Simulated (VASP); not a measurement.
# Na14PbI16 (a cell with a defect) in VASP: single point with PBE

Aim: the single point of Na14PbI16 (a cell with a defect) with PBE.

Everything below comes from runs of VASP 6.6.1. Logs are shortened: lines on timing, memory, paths and dates and some standing lists are left out, and cuts for length are marked.

### Step 1. The cell of the first run

The cell holds a defect, 31 atoms: a = 11.211 Å, b = 11.211 Å, c = 11.211 Å, α = 109.47°, β = 109.47°, γ = 109.47°.

### Step 2. Single point, PBE

INCAR reads:

```
SYSTEM = Na14PbI16
PREC = Accurate
ENCUT = 520
EDIFF = 1E-6
ISMEAR = 0
SIGMA = 0.01
LREAL = Auto
LASPH = .TRUE.
NELM = 80
ALGO = Normal
ISIF = 2
LWAVE = .FALSE.
LCHARG = .TRUE.
GGA = PE
LELF = .TRUE.
LVHAR = .TRUE.
NBANDS = 133
LUSENCCL = .FALSE.
```

KPOINTS reads:

```
regular mesh
0
G
  2 2 2
  0 0 0
```

POSCAR reads:

```
Na14PbI16
1.0
   -6.4728000000      6.4728000000      6.4728000000
    6.4728000000     -6.4728000000      6.4728000000
    6.4728000000      6.4728000000     -6.4728000000
Pb Na I
1 14 16
Direct
   -0.0039341667      0.0000000000      0.0039341667
    0.2480515743      0.2502160823      0.5051031601
    0.5011781125      0.5055477915      0.0043696790
    0.7472817171      0.7506945415      0.4905471751
    0.2545090784      0.5070622209      0.2525531425
    0.4948968399      0.7497839177      0.7519484257
   -0.0034128244      0.2493054585      0.7398526336
    0.5035239422      0.0000000000      0.4964760578
    0.7451129223      0.2502160823      0.0021645081
   -0.0043696790      0.4944522085      0.4988218875
    0.2601473664      0.7506945415      0.0034128244
    0.7474468575      0.4929377791      0.7454909216
   -0.0021645081      0.7497839177      0.2548870777
    0.2528835278      0.0000000000      0.7471164722
    0.5094528249      0.2493054585      0.2527182829
    0.4998970670      0.5000000000      0.5001029330
    0.7506063182      0.7459170348     -0.0046892835
    0.0067962539      0.0000000000      0.5066764086
    0.2494070448      0.2498911515      0.0004841067
    0.7496528865      0.0000000000      0.7506858226
    0.0046892835      0.2540829652      0.2493936818
    0.2499107492      0.5000000000      0.7500892508
    0.4966546935      0.7469430528      0.2502883593
   -0.0001029330      0.5000000000      0.0001029330
    0.2493141578      0.7485193163      0.4992051585
    0.4933235914      0.0000000000     -0.0067962539
    0.7497116407      0.2530569472      0.5033453065
    0.2493141774      0.0000000000      0.2503471135
    0.5007948415      0.2514806837      0.7506858422
    0.7499107492      0.5000000000      0.2500892508
   -0.0004841067      0.7501088485      0.7505929552
```

Potentials or basis: VASP PAW PBE potentials, release 64 (Pb_d, Na_pv, I).

The run is started by

```sh
$ cat potpaw_PBE.64/Pb_d/POTCAR potpaw_PBE.64/Na_pv/POTCAR potpaw_PBE.64/I/POTCAR > POTCAR
$ mpirun -np 1 vasp_std > vasp.out
```

OUTCAR:

```text
SYSTEM = Na14PbI16
   PREC = Accurate
   ENCUT = 520
   EDIFF = 1E-6
   ISMEAR = 0
   LREAL = Auto
   LASPH = .TRUE.
   NELM = 80
   ISIF = 2
   GGA = PE

 ion  position               nearest neighbor table
   1  0.996  0.000  0.004-  17 3.18  21 3.18  20 3.23  28 3.23  31 3.28  19 3.28
   2  0.248  0.250  0.505-
   3  0.501  0.506  0.004-
   4  0.747  0.751  0.491-  23 3.15
   5  0.255  0.507  0.253-  23 3.13
   6  0.495  0.750  0.752-
   7  0.997  0.249  0.740-  27 3.15
   8  0.504  0.000  0.496-
   9  0.745  0.250  0.002-
  10  0.996  0.494  0.499-
  11  0.260  0.751  0.003-  23 3.15
  12  0.747  0.493  0.745-  27 3.13
  13  0.998  0.750  0.255-
  14  0.253  0.000  0.747-  18 3.15  26 3.15
  15  0.509  0.249  0.253-  27 3.15
  16  0.500  0.500  0.500-
  17  0.751  0.746  0.995-   1 3.18
  18  0.007  0.000  0.507-  14 3.15
  19  0.249  0.250  0.000-   1 3.28
  20  0.750  0.000  0.751-   1 3.23
  21  0.005  0.254  0.249-   1 3.18
  22  0.250  0.500  0.750-
  23  0.497  0.747  0.250-   5 3.13   4 3.15  11 3.15
  24  1.000  0.500  0.000-
  25  0.249  0.749  0.499-
  26  0.493  0.000  0.993-  14 3.15
  27  0.750  0.253  0.503-  12 3.13  15 3.15   7 3.15
  28  0.249  0.000  0.250-   1 3.23
  29  0.501  0.251  0.751-
  30  0.750  0.500  0.250-
  31  1.000  0.750  0.751-   1 3.28

  LATTYP: Found a body centered cubic cell.
 ALAT       =    12.9456000000

  Lattice vectors:

 A1 = (  -6.4728000000,   6.4728000000,   6.4728000000)
 A2 = (   6.4728000000,  -6.4728000000,   6.4728000000)
 A3 = (   6.4728000000,   6.4728000000,  -6.4728000000)

Analysis of symmetry for initial positions (statically):
=====================================================================
 Subroutine PRICEL returns:
 Original cell was already a primitive cell.

 Routine SETGRP: Setting up the symmetry group for a
 body centered cubic supercell.

 Subroutine GETGRP returns: Found  4 space group operations
 (whereof  4 operations were pure point group operations)
 out of a pool of 48 trial point group operations.

The static configuration has the point symmetry C_2v.

Analysis of symmetry for dynamics (positions and initial velocities):
=====================================================================
 Subroutine PRICEL returns:
 Original cell was already a primitive cell.

 Routine SETGRP: Setting up the symmetry group for a
 body centered cubic supercell.

 Subroutine GETGRP returns: Found  4 space group operations
 (whereof  4 operations were pure point group operations)
 out of a pool of 48 trial point group operations.

The dynamic configuration has the point symmetry C_2v.

 Subroutine INISYM returns: Found  4 space group operations
 (whereof  4 operations are pure point group operations),
 and found     1 'primitive' translations

----------------------------------------------------------------------------------------

                                     Primitive cell

  volume of cell :    1084.7672

  direct lattice vectors                    reciprocal lattice vectors
    -6.472800000  6.472800000  6.472800000     0.000000000  0.077246323  0.077246323
     6.472800000 -6.472800000  6.472800000     0.077246323  0.000000000  0.077246323
     6.472800000  6.472800000 -6.472800000     0.077246323  0.077246323  0.000000000

  length of vectors
    11.211218467 11.211218467 11.211218467     0.109242798  0.109242798  0.109242798

  position of ions in fractional coordinates (direct lattice)
     0.996065833  0.000000000  0.003934167
     0.248051574  0.250216082  0.505103160
     0.501178112  0.505547791  0.004369679
     0.747281717  0.750694542  0.490547175
     0.254509078  0.507062221  0.252553142
     0.494896840  0.749783918  0.751948426
[... 23 lines left out ...]
     0.749910749  0.500000000  0.250089251
     0.999515893  0.750108848  0.750592955

  ion indices of the primitive-cell ions
   primitive index   ion index
                 1           1
                 2           2
                 3           3
                 4           4
                 5           5
                 6           6
[... 23 lines left out ...]
                30          30
                31          31

----------------------------------------------------------------------------------------

 KPOINTS: regular mesh

Automatic generation of k-mesh.
 Grid dimensions read from file:
 generate k-points for:    2    2    2

 Generating k-lattice:

  Cartesian coordinates                     Fractional coordinates (reciprocal lattice)
     0.000000000  0.038623162  0.038623162     0.500000000  0.000000000  0.000000000
     0.038623162  0.000000000  0.038623162     0.000000000  0.500000000  0.000000000
     0.038623162  0.038623162  0.000000000     0.000000000  0.000000000  0.500000000

  Length of vectors
     0.054621399  0.054621399  0.054621399

  Shift w.r.t. Gamma in fractional coordinates (k-lattice)
     0.000000000  0.000000000  0.000000000

 Subroutine IBZKPT returns following result:
 ===========================================

 Found      5 irreducible k-points:

 Following reciprocal coordinates:
            Coordinates               Weight
  0.000000  0.000000  0.000000      1.000000
  0.500000  0.000000  0.000000      4.000000
  0.000000  0.500000  0.000000      1.000000
  0.500000  0.000000  0.500000      1.000000
  0.500000  0.500000  0.500000      1.000000
   k-points           NKPTS =      5   k-points in BZ     NKDIM =      5   number of bands    NBANDS=    133
   number of dos      NEDOS =    301   number of ions     NIONS =     31
   total plane-waves  NPLWV = 592704
   dimension x,y,z NGX =    84 NGY =   84 NGZ =   84
   dimension x,y,z NGXF=   168 NGYF=  168 NGZF=  168
   ions per type =               1  14  16
   NGX,Y,Z   is equivalent  to a cutoff of  12.46, 12.46, 12.46 a.u.
   NGXF,Y,Z  is equivalent  to a cutoff of  24.91, 24.91, 24.91 a.u.
 SYSTEM =  Na14PbI16
   PREC   = accura    normal or accurate (medium, high low for compatibility)
   ISTART =      0    job   : 0-new  1-cont  2-samecut
   ICHARG =      2    charge: 1-file 2-atom 10-const
   ISPIN  =      1    spin polarized calculation?
   LNONCOLLINEAR =      F non collinear calculations
   LSORBIT =      F    spin-orbit coupling
   LASPH  =      T    aspherical Exc in radial PAW
   ENCUT  =  520.0 eV  38.22 Ry    6.18 a.u.  20.85 20.85 20.85*2*pi/ulx,y,z
   NELM   =     80;   NELMIN=  2; NELMDL= -5     # of ELM steps
   EDIFF  = 0.1E-05   stopping-criterion for ELM
   LREAL  =      T    real-space projection
   EDIFFG = 0.1E-04   stopping-criterion for IOM
   NSW    =      0    number of steps for IOM
   IBRION =     -1    ionic relax: 0-MD 1-quasi-New 2-CG
   NFREE  =      0    steps in history (QN), initial steepest desc. (CG)
   ISIF   =      2    stress and relaxation
   ISYM   =      2    0-nonsym 1-usesym 2-fastsym
   POTIM  = 0.5000    time-step for ionic-motion
   TEBEG  =    0.0;   TEEND  =   0.0 temperature during run
   PSTRESS=    0.0 pullay stress
   NELECT =     224.0000    total number of electrons
   NUPDOWN=      -1.0000    fix difference up-down
   EMIN   =  10.00;   EMAX   =-10.00  energy-range for DOS
   EFERMI =   0.00;   METHOD = LEGACY
   ISMEAR =     0;   SIGMA  =   0.01  broadening in eV -4-tet -1-fermi 0-gaus
   EFERMI_NEDOS =   21; number of points for ismear=-14 and -15
   IALGO  =     38    algorithm
   IMIX   =      4    mixing-type and parameters
     AMIX     =   0.40;   BMIX     =  1.00
     AMIX_MAG =   1.60;   BMIX_MAG =  1.00
  volume/ion in A,a.u.               =      34.99       236.14
  Fermi-wavevector in a.u.,A,eV,Ry     =   0.967636  1.828567 12.739397  0.936319
  Thomas-Fermi vector in A             =   2.097538
   LORBIT       =      0    0 simple, 1 ext, 2 COOP (PROOUT), +10 PAW based schemes
   GGA     = PE    functional components
   LHFCALC =     F    Hartree Fock is set to
   AEXX    =    0.0000 exact exchange contribution
   IVDW    =     0    specifies the selected vdW correction
   LEPSILON=     F    determine dielectric tensor
   LRPA    =     F    only Hartree local field effects (RPA)
 non-spin polarized calculation
 Gauss-broadening in eV      SIGMA  =   0.01
  energy-cutoff  :      520.00
  volume of cell :     1084.77
 maximum number of plane-waves:     29198
 NGX is ok and might be reduce to    84
   NGX = 41   NGY = 41   NGZ = 41

 number of electron     224.0000021 magnetization

 Free energy of the ion-electron system (eV)
  ---------------------------------------------------
  ext. energy  EPLUGINS =         0.00000000
  ---------------------------------------------------
  free energy    TOTEN  =       -83.68672266 eV

  energy without entropy =      -83.68672266  energy(sigma->0) =      -83.68672266

 E-fermi :   1.0658     XC(G=0):  -7.7054

 val. band max:        0.9543887788   @ k =   0.5000   0.0000   0.0000
 cond. band min:       4.3820810269   @ k =   0.5000   0.0000   0.0000
 fundamental gap:      3.4276922481
 Fermi energy:         1.0658038314

 k-point     1 :       0.0000    0.0000    0.0000
  band No.  band energies     occupation
      1     -21.6773      2.00000
      2     -21.6773      2.00000
      3     -21.6708      2.00000
      4     -21.6670      2.00000
      5     -21.6668      2.00000
      6     -21.6597      2.00000
[... 116 lines left out ...]
    123       7.0166      0.00000
    124       7.0618      0.00000

 k-point     2 :       0.5000    0.0000    0.0000
  band No.  band energies     occupation
      1     -21.6773      2.00000
      2     -21.6773      2.00000
      3     -21.6708      2.00000
      4     -21.6669      2.00000
      5     -21.6669      2.00000
      6     -21.6597      2.00000
[... 116 lines left out ...]
    123       6.5010      0.00000
    124       6.5275      0.00000

 k-point     3 :       0.0000    0.5000    0.0000
  band No.  band energies     occupation
      1     -21.6773      2.00000
      2     -21.6773      2.00000
      3     -21.6708      2.00000
      4     -21.6670      2.00000
      5     -21.6668      2.00000
      6     -21.6597      2.00000
[... 116 lines left out ...]
    123       6.3859      0.00000
    124       6.5200      0.00000

 k-point     4 :       0.5000    0.0000    0.5000
  band No.  band energies     occupation
      1     -21.6773      2.00000
      2     -21.6773      2.00000
      3     -21.6708      2.00000
      4     -21.6670      2.00000
      5     -21.6668      2.00000
      6     -21.6597      2.00000
[... 116 lines left out ...]
    123       6.4098      0.00000
    124       6.5106      0.00000

 k-point     5 :       0.5000    0.5000    0.5000
  band No.  band energies     occupation
      1     -21.6773      2.00000
      2     -21.6773      2.00000
      3     -21.6708      2.00000
      4     -21.6670      2.00000
      5     -21.6668      2.00000
      6     -21.6597      2.00000
[... 116 lines left out ...]
    123       6.4518      0.00000
    124       6.5253      0.00000
 [bands above 124 left out]

------------------------ aborting loop because EDIFF is reached ----------------------------------------

  FORCE on cell =-STRESS in cart. coord.  units (eV):
  Direction    XX          YY          ZZ          XY          YZ          ZX
  --------------------------------------------------------------------------------------
  -------------------------------------------------------------------------------------
  Total        3.6716626      4.2463788      3.6716626      0.0000000      0.0000000     -0.0400374
  in kB        5.4229649      6.2718081      5.4229649      0.0000000      0.0000000     -0.0591343
  external PRESSURE =       5.7059126 kB  Pullay stress =       0.0000000 kB

 VOLUME and BASIS-vectors are now :
 -----------------------------------------------------------------------------
  energy-cutoff  :      520.00
  volume of cell :     1084.77
      direct lattice vectors                 reciprocal lattice vectors
    -6.472800000  6.472800000  6.472800000     0.000000000  0.077246323  0.077246323
     6.472800000 -6.472800000  6.472800000     0.077246323  0.000000000  0.077246323
     6.472800000  6.472800000 -6.472800000     0.077246323  0.077246323  0.000000000

 POSITION                                       TOTAL-FORCE (eV/Angst)
 -----------------------------------------------------------------------------------
     -6.42187      6.47280      6.42187        -0.009019      0.000000      0.009019
      3.28344      3.25542     -0.04424        -0.001174     -0.002161      0.002485
      0.05657     -0.00000      6.48805         0.000057      0.000000      0.003134
      3.19730      3.15312      6.52089         0.001554     -0.001284      0.000727
      3.26945     -0.00000      3.29477        -0.000326      0.000000     -0.005695
      6.51704      3.21738      3.18936        -0.002485      0.002161      0.001174
[... 23 lines left out ...]
      0.00116      3.23640      6.47164        -0.002040      0.000000      0.002040
      3.24408      6.47280      6.46653         0.006266      0.000000     -0.001460
 -----------------------------------------------------------------------------------
    total drift:                                0.004145     -0.000001     -0.004141

  FREE ENERGIE OF THE ION-ELECTRON SYSTEM (eV)
  ---------------------------------------------------
  free  energy   TOTEN  =       -83.6867226612 eV

  energy  without entropy=      -83.6867226612  energy(sigma->0) =      -83.68672266
```

It took 2.3 min on 1 × NVIDIA H100 80GB with 1 thread of Intel Xeon Platinum 8481C at 2.70GHz (Sapphire Rapids), shared host; peak memory 2.1 GiB.

Results:

* Free energy: -83.6867 eV
* Pressure: 0.6 GPa
* Largest force: 0.013 eV/Å
* Band gap on the k mesh: 3.43 eV

Forces on the atoms (eV/Å):
```
Pb  -0.009  0.000  0.009
Na  -0.001 -0.002  0.002
Na   0.000  0.000  0.003
Na   0.002 -0.001  0.001
Na   0.000  0.000 -0.006
Na  -0.002  0.002  0.001
Na  -0.001 -0.001 -0.002
Na   0.000  0.000  0.000
Na  -0.001  0.002  0.002
Na  -0.003  0.000  0.000
Na   0.002  0.001  0.001
Na   0.006  0.000  0.000
Na  -0.002 -0.002  0.001
Na  -0.002  0.000  0.002
Na  -0.001  0.001 -0.002
I   -0.002  0.000  0.002
I    0.003  0.000 -0.008
I    0.001  0.004 -0.001
I    0.001  0.000 -0.006
I    0.003 -0.002 -0.003
I    0.008  0.000 -0.003
I   -0.002  0.000  0.002
I    0.000  0.000  0.003
I   -0.002  0.000  0.002
I    0.000  0.000  0.001
I    0.001 -0.004 -0.001
I   -0.003  0.000  0.000
I    0.003  0.002 -0.003
I   -0.001  0.000  0.000
I   -0.002  0.000  0.002
I    0.006  0.000 -0.001
```

Stress tensor (GPa, compression positive):
```
 0.54  0.00 -0.01
 0.00  0.63  0.00
-0.01  0.00  0.54
```

Caveat: spin-orbit coupling is left out, which moves the levels of the heavy elements.
